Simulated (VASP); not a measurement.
Given:

```
FePd
1.0
    2.66453     0.00000     0.00000
    0.00000     2.66453     0.00000
    0.00000     0.00000     3.70646
Fe Pd
1 1
Direct
  0.00000   0.00000   0.00000
  0.50000   0.50000   0.50000
```

Computed with PBEsol GGA with spin-orbit coupling, VASP's PBE PAW potentials (set 64) (plane waves; VASP). Run with 400 eV cut-off, 12×12×9 Γ-centred mesh, Gaussian smearing of 0.050 eV, potentials Fe Pd. Starting moments (MAGMOM): 0 0 2.9 0 0 0.3.

**Question.** Give the energies of bands 10 to 23 at the high-symmetry points, in eV from the Fermi level.

**Answer.** 
```tsv
band	Γ	X	M	Z	R	A
10	-2.49	-3.13	-0.81	-2.44	-2.72	-2.12
11	-2.29	-2.64	-0.73	-2.18	-2.23	-1.95
12	-1.92	-2.41	-0.63	-2.16	-1.02	-1.91
13	-1.87	-2.34	-0.59	-2.12	-0.92	-1.62
14	-1.07	-1.95	-0.15	-2.09	-0.77	-1.19
15	-0.82	-1.85	0.26	-2.01	-0.70	-1.13
16	-0.81	-1.59	0.85	-1.92	-0.47	-0.77
17	-0.67	-1.07	1.58	-1.61	-0.30	-0.15
18	-0.50	-0.82	1.60	-1.38	-0.14	0.26
19	0.39	0.64	1.65	-1.16	0.11	0.89
20	1.58	0.64	1.99	-0.91	0.22	1.99
21	1.68	0.93	2.16	0.23	0.59	7.53
22	1.76	1.85	2.33	0.64	1.47	7.99
23	2.57	2.20	2.36	0.71	1.52	8.00
```

It has no gap at this level: it comes out as a metal or semimetal.

The compound is FePd in the L1_0 structure. It was relaxed first.
